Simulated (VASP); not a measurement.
A run of VASP 6.6.1:

POSCAR

```
B2SbAs
1.0
    1.7774494909      1.0262109420      5.8120721117
   -1.7774494909      1.0262109420      5.8120721117
    0.0000000000     -2.0524218840      5.8120721117
As Sb B
1 1 2
Direct
    0.0013274930      0.0013274930      0.0013274930
    0.4992616356      0.4992616356      0.4992616356
    0.6299940887      0.6299940887      0.6299940887
    0.1194167828      0.1194167828      0.1194167828
```

The input INCAR.step1:

```
PREC = Accurate
ENCUT = 520
ISMEAR = 0
SIGMA = 0.01
LREAL = False
LASPH = True
NELM = 100
NBANDS = 16
GGA = PE
ALGO = Normal
EDIFF = 1E-4
LWAVE = True
LCHARG = False
```

Contents of INCAR.step2:

```
PREC = Accurate
ENCUT = 520
EDIFF = 1E-6
ISMEAR = 0
SIGMA = 0.01
LREAL = False
LASPH = True
NELM = 100
ALGO = Normal
ISIF = 2
LWAVE = False
LCHARG = True
METAGGA = R2SCAN
LMIXTAU = True
LELF = True
LVHAR = True
NBANDS = 16
ISTART = 1
```

KPOINTS

```
Automatic mesh
0
Gamma
  6 6 6
```

Potentials or basis: VASP PAW PBE potentials, release 64 (As, Sb, B).

Command:

```sh
$ cat potpaw_PBE.64/As/POTCAR potpaw_PBE.64/Sb/POTCAR potpaw_PBE.64/B/POTCAR > POTCAR
$ cp INCAR.step1 INCAR
$ mpirun -np 1 vasp_std > vasp.out
$ cp INCAR.step2 INCAR
$ mpirun -np 1 vasp_std > vasp.out
```

Hardware: 1 thread of Intel(R) Xeon(R) Platinum 8259CL CPU @ 2.50GHz (Skylake/Cascade Lake), on a shared host.

Question: Estimate the wall time of this run.

Answer: It took 3.5 min on 1 thread of Intel(R) Xeon(R) Platinum 8259CL CPU @ 2.50GHz (Skylake/Cascade Lake), on a shared host, peak memory 0.38 GiB. Counts: scf iterations 8, k points 32.
